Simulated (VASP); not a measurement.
VASP runs on Te2Mo (space group P6_3/mmc) share one base input (PBE GGA, plane waves, VASP's PBE PAW potentials (set 64)) and change the settings named in each case.

INCAR:
```
# general
SYSTEM  = Te2Mo
PREC    = Accurate
ENCUT   = 300
LREAL   = .FALSE.
LASPH   = .TRUE.

# electronic loop
EDIFF   = 1E-6
NELM    = 100
ALGO    = Normal
LMAXMIX = 4

# smearing
ISMEAR  = -1
SIGMA   = 0.01

# functional
GGA     = PE

# ions
ISIF    = 2

# output
LWAVE   = .FALSE.
LCHARG  = .FALSE.
```

**KPOINTS**
```
Automatic
0
Gamma
5 5 1
0 0 0
```

File POSCAR:
```
Te2Mo
3.623770
  1.0000000000   0.0000000000   0.0000000000
 -0.5000000000   0.8660251616   0.0000000000
  0.0000000000   0.0000000000   4.1080253438
Te Mo
4 2
Direct
  0.3333330000   0.6666670000   0.6278200000
  0.6666670000   0.3333330000   0.3721800000
  0.6666670000   0.3333330000   0.1278200000
  0.3333330000   0.6666670000   0.8721800000
  0.3333330000   0.6666670000   0.2500000000
  0.6666670000   0.3333330000   0.7500000000
```

POTCAR, in this order: Te Mo_sv (PBE.64 set). Program: vasp_std.

Task: The input is changed, and against the base run the energy per atom (σ→0) rises by 0.238 eV/atom; the pressure increases by 0.66 GPa; the largest force drops by 0.159 eV/Å. What was changed between the two runs?
A. GGA_COMPAT = .FALSE., LNONCOLLINEAR = .TRUE., LSORBIT = .TRUE., MAGMOM = 0.0 0.0 0.0 0.0 0.0 0.0 0.0 0.0 0.0 0.0 0.0 0.0 0.0 0.0 0.0 0.0 0.0 0.0, program vasp_ncl
B. GGA removed, POTCAR Te Mo_sv (LDA.64 set)
C. KPOINTS 2×2×1 Γ-centred mesh

Result: C, KPOINTS 2×2×1 Γ-centred mesh

At this cut-off the stress carries a Pulay error, which pulls relaxed volumes low.

The structure comes from a computed database's Te2Mo entry; how it stands against other phases isn't given here. The cell was not relaxed at this level, forces remain on its atoms, and it may have been scaled.
